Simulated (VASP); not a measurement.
Level of theory: PBEsol GGA, VASP's PBE PAW potentials (set 64) (plane waves; VASP).

Input for VASP

**POSCAR**
```
LiF
1
   -0.0000000000     2.0020442322     2.0020442322
    2.0020442322    -0.0000000000     2.0020442322
    2.0020442322     2.0020442322     0.0000000000
Li F
1 1
Direct
 -0.0499489464   0.0499489464   0.0499489464
  0.5000000000   0.5000000000   0.5000000000
```

### INCAR
```
SYSTEM = LiF
PREC = Accurate
ENCUT = 600
EDIFF = 1E-7
NELM = 100
ALGO = Normal
LREAL = .FALSE.
LASPH = .TRUE.
ISMEAR = 0
SIGMA = 0.05
GGA = PS
LWAVE = .FALSE.
LCHARG = .FALSE.
ISIF = 2
```

File KPOINTS:
```
Regular mesh
0
Gamma
 10 10 10
```

POTCAR, in this order: Li_sv F (PBE.64 set). Program: vasp_std.

Question: What does the run give for the energy per atom (σ→0), pressure, largest force, band gap (on the k-mesh)?

Answer: 
```yaml
energy per atom (σ→0): -473.3 kJ/mol of atoms
band gap (on the k-mesh): 9.01 eV
pressure: 1.58 GPa
largest_force: 0.515 eV/Å
```

OSZICAR:
```
...
DAV:   6    -0.980996853223E+01    0.44308E+00   -0.23267E+00  1873   0.119E+01    0.141E+00
DAV:   7    -0.980835563454E+01    0.16129E-02   -0.18600E-02  2532   0.156E+00    0.845E-01
DAV:   8    -0.981112984113E+01   -0.27742E-02   -0.13736E-02  2690   0.166E+00    0.102E-01
DAV:   9    -0.981118590163E+01   -0.56061E-04   -0.10492E-03  2019   0.373E-01    0.453E-02
DAV:  10    -0.981122482831E+01   -0.38927E-04   -0.14880E-04  2099   0.119E-01    0.415E-03
DAV:  11    -0.981122538289E+01   -0.55458E-06   -0.23596E-06  2560   0.219E-02    0.225E-03
DAV:  12    -0.981122544943E+01   -0.66542E-07   -0.34438E-07  2109   0.762E-03
   1 F= -.98112254E+01 E0= -.98112254E+01  d E =-.344532E-11
```

The compound is LiF in the rock salt structure. This cell was strained or had an atom moved on purpose.
